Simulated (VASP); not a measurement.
All values below come from PBE GGA, VASP's PBE PAW potentials (set 64) (plane waves; VASP 6.6.1).

VASP ran on this input.

### KPOINTS
```
Automatic mesh
0
Gamma
8 8 8
0 0 0
```

File POSCAR:
```
ZnInGaO4
1
    1.6475000000     0.9511850000     8.6900000000
   -1.6475000000     0.9511850000     8.6900000000
    0.0000000000    -1.9023690000     8.6900000000
In Ga Zn O
1 1 1 4
Direct
  0.0000000000   0.0000000000   0.0000000000
  0.7829000000   0.7829000000   0.7829000000
  0.2171000000   0.2171000000   0.2171000000
  0.8718000000   0.8718000000   0.8718000000
  0.1282000000   0.1282000000   0.1282000000
  0.7072000000   0.7072000000   0.7072000000
  0.2928000000   0.2928000000   0.2928000000
```

INCAR:
```
SYSTEM = ZnInGaO4
PREC = Accurate; ENCUT = 320; LREAL = .False.
LASPH = .True.
EDIFF = 1E-6; NELM = 100; ALGO = Normal
LMAXMIX = 4
ISMEAR = -1; SIGMA = 0.1
GGA = PE
ISIF = 2
LWAVE = .False.; LCHARG = .False.
```

POTCAR, in this order: In_d Ga_d Zn O (PBE.64 set). Program: vasp_std.

What VASP printed:

**OSZICAR**
```
       N       E                     dE             d eps       ncg     rms          rms(c)
DAV:   1     0.613771754701E+03    0.61377E+03   -0.22330E+04  4978   0.194E+03
DAV:   2     0.485675086849E+02   -0.56520E+03   -0.54273E+03  5458   0.511E+02
DAV:   3    -0.380908224648E+02   -0.86658E+02   -0.84904E+02  5273   0.193E+02
DAV:   4    -0.431656679726E+02   -0.50748E+01   -0.50314E+01  6628   0.497E+01
DAV:   5    -0.432927856321E+02   -0.12712E+00   -0.12699E+00  6036   0.737E+00    0.179E+01
DAV:   6    -0.375500873583E+02    0.57427E+01   -0.19695E+01  8580   0.656E+01    0.109E+01
DAV:   7    -0.376673926763E+02   -0.11731E+00   -0.28798E+00  5275   0.123E+01    0.544E+00
DAV:   8    -0.376037142462E+02    0.63678E-01   -0.37035E-01  7182   0.487E+00    0.236E+00
DAV:   9    -0.375852419787E+02    0.18472E-01   -0.11378E-01  8116   0.385E+00    0.390E-01
DAV:  10    -0.375851811979E+02    0.60781E-04   -0.16836E-02  6196   0.104E+00    0.167E-01
DAV:  11    -0.375853948000E+02   -0.21360E-03   -0.36281E-03  6247   0.401E-01    0.761E-02
DAV:  12    -0.375856123180E+02   -0.21752E-03   -0.46193E-04  5685   0.206E-01    0.303E-02
DAV:  13    -0.375856705589E+02   -0.58241E-04   -0.10625E-04  5496   0.996E-02    0.179E-02
DAV:  14    -0.375856721270E+02   -0.15681E-05   -0.22954E-05  6369   0.471E-02    0.112E-02
DAV:  15    -0.375856731300E+02   -0.10030E-05   -0.51959E-06  5481   0.223E-02    0.297E-03
DAV:  16    -0.375856735969E+02   -0.46684E-06   -0.76327E-07  4044   0.180E-02
   1 F= -.37585674E+02 E0= -.37583005E+02  d E =-.533754E-02
```

File OUTCAR:
```
------------------------ aborting loop because EDIFF is reached ----------------------------------------
  FORCE on cell =-STRESS in cart. coord.  units (eV):
  Direction    XX          YY          ZZ          XY          YZ          ZX
  --------------------------------------------------------------------------------------
  Total       -7.7454101     -7.7454117    -11.2228655     -0.0000000     -0.0000004      0.0000000
  in kB     -151.8775947   -151.8776260   -220.0660499     -0.0000000     -0.0000084      0.0000000
  external PRESSURE =    -174.6070902 kB  Pullay stress =       0.0000000 kB
  volume of cell :       81.71
      direct lattice vectors                 reciprocal lattice vectors
     1.647500000  0.951185000  8.690000000     0.303490137  0.175220094  0.038358259
    -1.647500000  0.951185000  8.690000000    -0.303490137  0.175220094  0.038358259
     0.000000000 -1.902369000  8.690000000     0.000000000 -0.350440188  0.038358280
 POSITION                                       TOTAL-FORCE (eV/Angst)
 -----------------------------------------------------------------------------------
      0.00000      0.00000      0.00000         0.000000     -0.000000     -1.545271
      0.00000      0.00000     20.41020         0.000000      0.000000      0.973717
      0.00000      0.00000      5.65980         0.000000      0.000000      0.393560
      0.00000      0.00000     22.72783         0.000000     -0.000000     -1.739931
      0.00000      0.00000      3.34217         0.000000     -0.000000     -1.173873
      0.00000      0.00000     18.43670         0.000000      0.000000      1.996729
      0.00000      0.00000      7.63330         0.000000      0.000000      1.095069
 -----------------------------------------------------------------------------------
    total drift:                               -0.000000     -0.000003     -0.002035
  FREE ENERGIE OF THE ION-ELECTRON SYSTEM (eV)
  ---------------------------------------------------
  free  energy   TOTEN  =       -37.5856735969 eV

  energy  without entropy=      -37.5803360588  energy(sigma->0) =      -37.58300483
```
(Selected blocks of OUTCAR.)

OUTCAR:
```
 val. band max:        5.1220707610   @ k =   0.1250   0.1250   0.1250

 cond. band min:       5.4962416724   @ k =   0.2500   0.2500   0.2500


 Fermi energy:         5.3127272719

 k-point     1 :       0.0000    0.0000    0.0000
  band No.  band energies     occupation
      1     -15.3858      2.00000
      2     -14.4022      2.00000
      3     -12.9253      2.00000
      4     -12.3937      2.00000
      5     -10.1345      2.00000
      6     -10.1345      2.00000
      7      -9.7396      2.00000
      8      -9.7396      2.00000
      9      -9.4292      2.00000
     10      -8.7175      2.00000
     11      -8.7175      2.00000
     12      -8.5656      2.00000
     13      -8.3093      2.00000
     14      -8.3093      2.00000
     15      -1.5998      2.00000
     16      -0.6036      2.00000
     17      -0.5373      2.00000
     18      -0.5373      2.00000
     19       0.6401      2.00000
     20       0.6401      2.00000
     21       0.7621      2.00000
     22       1.1086      2.00000
     23       1.1086      2.00000
     24       1.9657      2.00000
     25       2.1491      2.00000
     26       2.1491      2.00000
     27       3.4566      2.00000
     28       3.4566      2.00000
     29       3.7623      2.00000
     30       4.9448      1.95074
     31       5.1206      1.74466
     32       5.1206      1.74466
     33       7.8359      0.00000
     34       9.4800      0.00000
     35      10.1106      0.00000
     36      13.7161      0.00000
     37      13.7165      0.00000

 k-point     2 :       0.1250    0.0000   -0.0000
  band No.  band energies     occupation
      1     -15.3056      2.00000
      2     -14.3332      2.00000
      3     -12.9391      2.00000
      4     -12.3724      2.00000
      5     -10.1067      2.00000
      6     -10.1018      2.00000
      7      -9.7550      2.00000
      8      -9.7418      2.00000
      9      -9.4440      2.00000
     10      -8.6649      2.00000
     11      -8.5824      2.00000
...
```

At this cut-off the stress carries a Pulay error, which pulls relaxed volumes low. Unless said otherwise, spin-orbit coupling is left out, though it shifts the bands of the heavy elements here.

The structure was generated: ZnInGaO4 was put into an ordered model structure, which need not be its known phase. Neither the cell nor the atoms were relaxed at this level. In this ordered, unrelaxed cell PBE gives a metal: the 62 electrons would fill 31 bands, yet band 32 lies below the Fermi level at Γ and above it elsewhere (the fractional occupations at Γ come from the smearing). So the printed "val. band max" and "cond. band min" don't bound a gap. The run is one of a series of settings (ENCUT = 320 against the base run), some of them coarse on purpose.
